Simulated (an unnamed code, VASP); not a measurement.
# Cross-check of WS2 between VASP and the unnamed code

Wanted: the spread between two codes on one cell, functional and k mesh. The cell is taken from a series of runs on this material, whose earlier steps may have relaxed, scaled, displaced or heated it; both programs get it as it stands.

Calculated with the unnamed code; plane waves, with VASP 6.6.1 beside it; PBE.

**1. The structure**

The cell holds 6 atoms: 2 W and 4 S. Its edges and angles: a = 3.157 Å, b = 3.157 Å, c = 42.900 Å, α = 90.0°, β = 90.0°, γ = 120.0°. Vacuum lies along c.

**2. The unnamed code: G0W0 gap, PBE**

The unnamed code runs on its PAW soft_1 files.

Quasiparticle shifts depend on high empty states and on the cores, so they are the hardest test of two PAW sets.

File input.yaml:

```yaml
crystal:
  lattice:
    - [3.1569631836, 0.0, 0.0]
    - [-1.5784815918, 2.7340103158, 0.0]
    - [0.0, 0.0, 42.9]
  atoms:
    - { symbol: W, position: [0.3333333333, 0.6666666667, 0.4221039433] }
    - { symbol: S, position: [0.6666666667, 0.3333333333, 0.4588163664] }
    - { symbol: S, position: [0.6666666667, 0.3333333333, 0.385347574] }
    - { symbol: W, position: [0.3333333333, 0.6666666667, 0.5778960567] }
    - { symbol: S, position: [0.6666666667, 0.3333333333, 0.614652426] }
    - { symbol: S, position: [0.6666666667, 0.3333333333, 0.5411836336] }
  periodic: [true, true, false]
kpoints:
  mp_grid: { grid: [9, 9, 1] }
hamiltonian:
  xc: pbe
  pseudopotentials: { kind: paw, paw: { folder: soft_1 } }
scf:
  occupations: { method: fixed }
gw:
  n_empty_bands: 245
  ecut_chi: 44
  qp_bands: [v2, c2]
  qp_kpoints: band_edges
  screening: { model: contour_deformation }
```

Launch:

```
> dft run input.yaml --threads 3 --pin off --max-ram 92160MiB --backend cuda --events-out ev --progress --plain --runs-dir out --devices 1 --max-vram 13GiB
```

Numbers of over 12 decimals in the logs are rounded to 6 here.

Log:

```text
GPUs: using 1 of 1 available (devices: 1).
Engine: dft, x86_64-unknown-linux-gnu
Pseudopotentials: kind: paw
Pseudopotential: W, paw, valence charge 14, recommended cutoff 420 eV (normal), soft_1/W.paw
Pseudopotential: S, paw, valence charge 6, recommended cutoff 420 eV (normal), soft_1/S.paw
Functional definition: PBE
  parameter kappa = 0.804
  parameter beta = 0.066725
  exchange = pbe_x(kappa = kappa, mu = beta*pi^2/3)
  correlation = pbe_c(beta = beta)
device memory: the entry about to start is reckoned to put 2.5 GiB on a device that reports 45.7 GiB free (of which the cap on the GPU budget leaves the run 13.0 GiB)
GPU FFT provider: cuFFT
GPU libraries: cuBLAS 13.8.2, cuFFT 12.4.0, cuSOLVER 12.3.4
Crystal: 6 atoms, lattice volume = 370.277 Å³
Basis set: ecut = 420 eV, 7163 PW (Γ)
Bands: 32, of which v1, the nominal top of the filled ones, is band 26 counted from 1 (25 counted from 0)
Symmetry: 12 space group operations
Space group: P-6m2 (ITA 187), of the structure as read, at distance tolerance 7.2e-5 Å
k-points: 12 of 81 (time reversal used)
Non-local potential: W, projectors of the file, l = 0: 3, l = 1: 2, l = 2: 2, l = 3: 1
Non-local potential: S, projectors of the file, l = 0: 2, l = 1: 2, l = 2: 1
PAW form: soft (Blöchl's): semilocal exchange-correlation on the pseudo side does not see the compensation charge
PAW one-centre angular grid: W, 590 points (default); XC on 64 Gauss nodes
PAW one-centre angular grid: S, 110 points (default); XC on 64 Gauss nodes
Initial density: superposition of atomic densities (neutral atoms: chi_scale 0, normalization atom)
Initial wavefunctions: pseudopotential atomic-orbital guess
GPU buffer pool allocated for 165888 grid points (all kernels)
GPU transforms: local potential and band sums: pruned to the plane-wave sphere, on 24×24×288
Functional: x = pbe(κ = 0.804, μ = 0.219515), c = pbe(β = 0.066725)
SCF iter   1: F=—  HF=-24385.836812 eV  |F-HF|=—  |Δ(HF+E_count)|=         —  Δρ=2.52e-2  dr2=2.70e0  ethr=3.10e-3  ⟨swp⟩=7.3  Hψ=2426  notcnv=0  defer=32
preconditioner: auto → Resta (q_TF=auto, 1.967 Å⁻¹)  ε∞=2.8  [insulator: Δε(μ)=1.656 eV  Ē_g=8.730 eV  n_scr=26 (ndim 8)  ℏωp=11.6 eV  f_vac=0.681  ε∞_Penn≈2.8  vacuum switching on, ρ_ref=5.5e-3 e/Å³]
SCF iter   2: F=—  HF=-24385.116043 eV  |F-HF|=—  |Δ(HF+E_count)|=   7.21e-1  Δρ=1.06e-2  dr2=6.49e-1  ethr=3.10e-3  ⟨swp⟩=3.4  Hψ=970  notcnv=0  defer=37
SCF iter   3: F=—  HF=-24385.037784 eV  |F-HF|=—  |Δ(HF+E_count)|=   7.83e-2  Δρ=6.47e-3  dr2=2.24e-1  ethr=1.25e-3  ⟨swp⟩=4.0  Hψ=807  notcnv=0  defer=45
SCF iter   4: F=—  HF=-24385.006200 eV  |F-HF|=—  |Δ(HF+E_count)|=   3.16e-2  Δρ=1.97e-3  dr2=1.02e-2  ethr=4.32e-4  ⟨swp⟩=3.7  Hψ=878  notcnv=0  defer=48
SCF iter   5: F=—  HF=-24385.006492 eV  |F-HF|=—  |Δ(HF+E_count)|=   2.91e-4  Δρ=2.88e-4  dr2=9.92e-4  ethr=1.97e-5  ⟨swp⟩=4.0  Hψ=920  notcnv=0  defer=48
SCF iter   6: F=—  HF=-24385.006666 eV  |F-HF|=—  |Δ(HF+E_count)|=   1.74e-4  Δρ=2.31e-4  dr2=1.96e-3  ethr=1.91e-6  ⟨swp⟩=4.1  Hψ=935  notcnv=0  defer=48
SCF iter   7: F=—  HF=-24385.006507 eV  |F-HF|=—  |Δ(HF+E_count)|=   1.59e-4  Δρ=5.85e-5  dr2=3.30e-5  ethr=1.91e-6  ⟨swp⟩=2.7  Hψ=602  notcnv=0  defer=48
SCF iter   8: F=—  HF=-24385.006516 eV  |F-HF|=—  |Δ(HF+E_count)|=   9.18e-6  Δρ=2.68e-5  dr2=7.05e-6  ethr=6.34e-8  ⟨swp⟩=3.2  Hψ=863  notcnv=0  defer=47
SCF iter   9: F=—  HF=-24385.006515 eV  |F-HF|=—  |Δ(HF+E_count)|=   1.04e-6  Δρ=3.73e-6  dr2=1.32e-7  ethr=1.36e-8  ⟨swp⟩=3.6  Hψ=861  notcnv=0  defer=47
SCF iter  10: F=-24385.006515 eV  HF=-24385.006515 eV  |F-HF|=5.15e-8  |Δ(HF+E_count)|=   4.26e-8  Δρ=2.80e-6  dr2=6.28e-8  ethr=1.92e-10  ⟨swp⟩=14.3  Hψ=2215  notcnv=0
SCF 1 converged in 10 iterations: F = -24385.006515 eV  dr2 = 6.28e-8
  greatest PAW one-centre occupation: 0.999 electrons in one spin orbital (limit 2), on the W atom at site 3 (counted from 0), in its partial waves of l = 0
device memory: the entry about to start is reckoned to put 2.6 GiB (of the 2.8 GiB reckoned in all, the device holds 0.2 GiB already) on a device that reports 48.7 GiB free (of which the cap on the GPU budget leaves the run 12.8 GiB)
NSCF: frozen V_eff on 12 k-points, pencils in batches of 32, up to order 128
the band table was solved once the SCF had ended and its energy, with any forces and stress, was formed, with the checks that follow a solve (2368 applications of the Hamiltonian). They found nothing against the state; the energy, forces and stress were not computed again (output.eigenvalues in the input reference)
device memory: the entry about to start is reckoned to put 5.8 GiB on a device that reports 47.6 GiB free (of which the cap on the GPU budget leaves the run 13.0 GiB)
NSCF: frozen V_eff on 12 k-points
G₀W₀ screening: q 1/12
[... further progress lines ...]
device memory: the entry about to start is reckoned to put 1.2 GiB on a device that reports 49.8 GiB free (of which the cap on the GPU budget leaves the run 13.0 GiB)
NSCF: frozen V_eff on 1 k-points
SCF converged after 10 iterations
Free energy (F): -24385.006515 eV
Harris-Foulkes:  -24385.006515 eV  (|F-HF|=5.15e-8)
Internal energy: -24385.006515 eV  (E = F + TS)
E sigma→0 (E₀):  -24385.006515 eV
Fermi energy:    -5.505667 eV
--- Per-component energies (eV) ---
  E_band       = -1244.479394
  E_kinetic    = 1269.022600
  E_local      = -191953.614210  (includes V_loc(G=0)·N_el)
  E_nonlocal   = 87.671346
  E_hartree    = 95255.042821
  E_xc         = -892.058868
  E_vxc        = -795.049707  (∫ρ·V_xc dr)
  E_paw        = -19589.418406  (= ΣΔE_a)
  E_vpaw       = -362.542421  (= ΣTr[D̂ρ^β])
  E_aug_tail   = 0.000309  (compensation charges beyond the density's cutoff)
  E_ewald      = 91438.347894
  E_smearing   = -0.000000  (= −TS)
  E_closure    = -0.000000  (closes the sum)
  Σ components = -24385.006515   (vs F -24385.006515, Δ=0.00e0)
--- Band table (eV; the first three rows and the last of 12) ---
  k-point 0: bands = [... 22 lower, -7.2480, -7.2480, -6.0068, -5.5057, -2.7620, -2.7620, -2.7286, -2.7286, ... 2 higher]
  k-point 1: bands = [... 22 lower, -7.2125, -6.9043, -6.0660, -5.6764, -3.1579, -2.9810, -2.9019, -2.8111, ... 2 higher]
  k-point 2: bands = [... 22 lower, -7.4975, -7.0852, -6.4902, -6.3141, -3.6047, -3.2333, -3.0876, -3.0420, ... 2 higher]
  k-point 11: bands = [... 22 lower, -8.3089, -7.9233, -5.7115, -5.6653, -3.7571, -3.7565, -2.5707, -2.2478, ... 2 higher]
--- G₀W₀: contour deformation, 6 samples at zero and on the imaginary axis and 2 off it, 81 q-points, 245 empty bands' worth ---
  eigenvalues of the whole cell's RPA ε∞ on this k-mesh (on a slab, of 1 + 4πα/V) = 1.2344, 4.6272, 4.6272; static W/v taken at q = 0 is 0.386794
  gw.qp_kpoints: band_edges: 10 of 12 stored k-points solved, in 1 pass; an edge of the gap read off the rows below is read off those points alone
    valence top: of the k-points left out ik 8 came nearest to being solved in a further pass, in band 26 (counted from 1, as in the quasiparticle table): it holds the edge there only if its correction is more favourable than any solved in that band by at least 0.670 eV; those differ by 0.121 eV
    conduction bottom: of the k-points left out ik 8 came nearest to being solved in a further pass, in band 27 (counted from 1, as in the quasiparticle table): it holds the edge there only if its correction is more favourable than any solved in that band by at least 0.869 eV; those differ by 0.217 eV
    ik  band        ε_KS         Σx   Σc(E_QP)       V_xc       Z   E_QP_lin       E_QP  E_QP is
     0    25     -6.0068   -18.0361     1.2274   -16.8262  0.7500    -5.9894    -5.9894  root
     0    26     -5.5057   -18.8805     1.0817   -17.9223  0.7533    -5.3824    -5.3821  root
     0    27     -2.7620   -13.6759    -3.6950   -18.3099  0.7526    -1.8008    -1.8230  root
     0    28     -2.7620   -13.6759    -3.6950   -18.3099  0.7526    -1.8008    -1.8230  root
     1    25     -6.0660   -18.4228     1.2928   -17.1721  0.7491    -6.0238    -6.0237  root
     1    26     -5.6764   -19.1057     1.1943   -18.0397  0.7522    -5.5483    -5.5480  root
     1    27     -3.1579   -13.2026    -3.4225   -17.4359  0.7516    -2.3310    -2.3471  root
     1    28     -2.9810   -13.4199    -3.5124   -17.7856  0.7486    -2.1083    -2.1277  root
     2    25     -6.4902   -18.9083     1.5130   -17.4556  0.7443    -6.4300    -6.4299  root
     2    26     -6.3141   -19.1484     1.4707   -17.7754  0.7472    -6.2165    -6.2163  root
     2    27     -3.6047   -12.6969    -3.3693   -16.7885  0.7592    -2.8713    -2.8825  root
     2    28     -3.2333   -13.2994    -3.4895   -17.5858  0.7514    -2.4205    -2.4364  root
     3    25     -6.9811   -18.5409     1.7279   -16.8200  0.7400    -6.9741    -6.9741  root
     3    26     -6.8494   -18.7374     1.7227   -17.0440  0.7429    -6.8201    -6.8201  root
     3    27     -3.2693   -13.3060    -3.6489   -17.7178  0.7533    -2.4925    -2.5065  root
     3    28     -3.0776   -15.3757    -3.7716   -20.0536  0.7442    -2.1492    -2.1713  root
     5    25     -6.2994   -18.9567     1.4422   -17.5831  0.7461    -6.2309    -6.2308  root
     5    26     -6.0753   -19.3042     1.3950   -18.0275  0.7492    -5.9572    -5.9569  root
     5    27     -3.6028   -12.7980    -3.2942   -16.8312  0.7585    -2.8522    -2.8639  root
     5    28     -3.3147   -13.3860    -3.3814   -17.5825  0.7521    -2.4837    -2.4997  root
     6    25     -6.6544   -19.3465     1.6384   -17.7860  0.7426    -6.5766    -6.5764  root
     6    26     -6.5577   -19.4719     1.6332   -17.9337  0.7445    -6.4628    -6.4626  root
     6    27     -3.7591   -13.0092    -3.3071   -17.0480  0.7601    -3.0165    -3.0275  root
     6    28     -3.4677   -13.6866    -3.4290   -17.9280  0.7540    -2.6400    -2.6554  root
[...]
10    25     -6.0988   -18.7065     1.1406   -17.6648  0.7521    -6.0001    -5.9999  root
    10    26     -6.0426   -18.8665     1.1333   -17.8484  0.7524    -5.9276    -5.9273  root
    10    27     -3.3061   -15.5649    -3.4482   -19.8676  0.7498    -2.4344    -2.4517  root
    10    28     -3.2216   -15.8750    -3.4869   -20.2394  0.7477    -2.3250    -2.3441  root
    11    25     -5.7115   -18.7404     0.8195   -18.0543  0.7553    -5.5783    -5.5780  root
    11    26     -5.6653   -18.8836     0.8118   -18.2219  0.7553    -5.5155    -5.5152  root
    11    27     -3.7571   -15.8357    -3.2054   -19.9130  0.7564    -2.8698    -2.8852  root
    11    28     -3.7565   -15.8439    -3.2021   -19.9179  0.7564    -2.8692    -2.8846  root
```

It took 44 s on 1 × NVIDIA H100 80GB HBM3 (shared by up to 6 runs) with 3 threads of AMD EPYC 7R13 (Zen 3), shared host; peak memory 1.6 GiB.

[end of part 1 of 2]

[Lines on the potential files, build, host, timing and source positions are cut from VASP's logs without a mark.]

[Logs are printed without paths, hosts, clocks, repeated set-up lines and the standing remarks that a program may print on its own settings, such as how far it seeks lower states.]

[Hosts, paths, dates, database ids (printed as entryN), source tags and the programs' standing remarks are cut or masked in the printed files.]

[VASP runs that did not converge can be left out without a line of their own.]
